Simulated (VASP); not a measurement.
# Zero-field splitting by spin-spin coupling: does this mistake matter? (zero-field splitting asked with ISYM = 2)

Each of these inputs has this fault, where another one for the same material works. The last column compares the two results.

| Material | Functional | What happens |
|---|---|---|
| AsH, molecule in box | PBE | little changes: D within 1 % |
| Se₂, molecule in box | LDA | little changes: D within 1 % |
| B₂, molecule in box | PBEsol | little changes: D within 1 % |
| SeO, molecule in box | PBE | little changes: D within 1 % |
| Ge₂, molecule in box | BLYP | little changes: D within 1 % |
| O₂, molecule in box | PBE | little changes: D within 1 % |
| SO, molecule in box | PBE | little changes: D within 1 % |
| S₂, molecule in box | LDA | little changes: D within 1 % |

In all the cases run it changes little. For AsH: the run ends normally, and stays near the working input's results: D within 1 %.

The input for AsH that works:

INCAR.step1:
```
PREC = Accurate
ENCUT = 430
EDIFF = 1E-6
NELM = 200
ALGO = Normal
ISMEAR = 0
SIGMA = 0.01
LREAL = False
LASPH = True
LMAXMIX = 4
LORBIT = 11
LWAVE = True
LCHARG = False
GGA = PE
ISYM = 0
ISPIN = 2
NUPDOWN = 2
MAGMOM = 1 1
NBANDS = 9
IBRION = 2
NSW = 40
EDIFFG = -0.01
```

INCAR.step2:
```
PREC = Accurate
ENCUT = 430
EDIFF = 1E-7
NELM = 200
ALGO = Normal
ISMEAR = 0
SIGMA = 0.01
LREAL = False
LASPH = True
LMAXMIX = 4
LORBIT = 11
LWAVE = False
LCHARG = False
GGA = PE
ISYM = 3
ISPIN = 2
NUPDOWN = 2
MAGMOM = 1 1
NBANDS = 9
LDMATRIX = True
ISTART = 1
PRECFOCK = Accurate
```

KPOINTS:
```
k-points
0
Gamma
  1 1 1
```

POSCAR.step1:
```
AsH
1.0
    8.0000000000      0.0000000000      0.0000000000
    0.0000000000      8.3000000000      0.0000000000
    0.0000000000      0.0000000000     10.1300000000
As H
1 1
Direct
    0.5000000000      0.5000000000      0.4244817400
    0.5000000000      0.5000000000      0.5755182600
```

Commands (each step's output is kept before the next begins):
```
cat potpaw_PBE.64/As/POTCAR potpaw_PBE.64/H/POTCAR > POTCAR
cp INCAR.step1 INCAR
cp POSCAR.step1 POSCAR
mpirun -np 4 vasp_std > vasp.out
cp CONTCAR POSCAR
cp INCAR.step2 INCAR
mpirun -np 4 vasp_std > vasp.out
```

Changes against the working input:
```
(step 2)
- ISYM = 3
+ ISYM = 2
```

Timing: 24 timed runs behind this (inputs of 2 atoms) took 11 s to 88 min of wall time each (median 2.1 min), on 4 MPI ranks of various AMD EPYC and Intel Xeon processors. For example: LDA relaxation (2 runs), 10 to 20 min each; PBEsol relaxation, 18 min; PBE relaxation (4 runs), 29 to 68 min each; BLYP relaxation, 88 min. Each time covers all that its run computed. The hosts were shared, so the times are rough.
